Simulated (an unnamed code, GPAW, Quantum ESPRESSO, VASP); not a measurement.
Code comparison for BaIn4 (I4/mmm, 5 atoms in the cell)

Self-consistent single point.

```xyz
5
Lattice="-2.5732 2.5732 6.1738 2.5732 -2.5732 6.1738 2.5732 2.5732 -6.1738" Properties=species:S:1:pos:R:3 pbc="T T T"
Ba     0.0000     0.0000     0.0000
In     0.0000     2.5732     3.0869
In     2.5732     0.0000     3.0869
In     0.0000     0.0000     7.6283
In     0.0000     0.0000     4.7194
```

All programs got the same cell, k-point mesh and kind of occupations (in the unnamed code's words: kpoints.mp_grid.grid = 5 5 5; scf.occupations.method = gaussian; scf.occupations.width = 0.02 Ry); potentials, basis and cutoffs are each program's usual ones.

```tsv
code	model	pressure (GPa)	largest force (eV/Å)	cutoff
Quantum ESPRESSO	PBEsol, PseudoDojo standard norm-conserving (PBESOL) pseudopotentials	-3.37	0.058	70 Ry
GPAW	PBEsol, GPAW PAW datasets PBEsol (made by gpaw-setup)	-3.61	0.065	600 eV
unnamed code	PBEsol, PAW files made with PBE	-3.42	0.059	default
VASP	PBEsol, VASP's PBE PAW potentials (set 64)	-3.64	0.066	300 eV
```

The spread over the programs that give each value: pressure within 0.27 GPa; largest force within 0.008 eV/Å.

The starting cell comes from a database of computed structures (which also holds hypothetical and non-ambient phases and stackings), without a prior relaxation at this level. Its lattice was rescaled by a random factor within 2.5 % of one. On the unnamed code's run: In the base run, with a pressure of about -3 GPa the cell is away from its equilibrium volume at this level.

Why do the programs differ, and what cannot be compared?

Differences of this kind can come from the potentials, where these differ, and from what each basis and cutoff leave unconverged. The zero of total energies and Fermi levels follows the potentials and each program's conventions, so they are not compared here. The unnamed code's pressure is given at a fixed set of plane waves, as the other plane-wave codes print theirs. The smearing width is practically the same in all four programs.

VASP's run is marked for a possible Pulay error in its stress at this cutoff; no cutoff test was made.

Left out of this page: ABINIT, CP2K, Elk, FLEUR and SIESTA (not drawn, or without a comparable value).

The unnamed code is an electronic-structure program.

Keys are those of the unnamed code.
